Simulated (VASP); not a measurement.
```
PtSe2
1.0
    1.81519    -3.25690     0.00000
    1.81519     3.25690     0.00000
    0.00000     0.00000     5.16154
Pt Se
1 2
Direct
  0.00000   0.00000   0.00000
  0.33333   0.66667   0.25500
  0.68651   0.35318   0.74500
```

Level of theory: PBE GGA, VASP's PBE PAW potentials (set 64) (plane waves; VASP 6.6.1). Settings: 400 eV cut-off, 6×6×4 Γ-centred mesh, Gaussian smearing of 0.050 eV, potentials Pt Se.

Q: Give the force on each atom (eV/Å).

A: 
| atom | Fx | Fy | Fz |
|---|---|---|---|
| Pt1 | 0.605 | 0.038 | 0.048 |
| Se2 | 0.030 | 0.169 | 0.200 |
| Se3 | -0.635 | -0.207 | -0.248 |

Q: Give the stress tensor in GPa (positive for a compressed cell).

A: 
```
9.77  1.12  1.99
1.12  5.07  1.87
1.99  1.87  3.65
```
The pressure is its mean diagonal, 6.16 GPa.

The compound is PtSe2 in the 1T layered structure. The cell was not relaxed at this level, atoms are displaced from their ideal sites. The k-mesh is coarse (spacing up to 0.33 per Å, 2π included), so the numbers may not be converged in it.
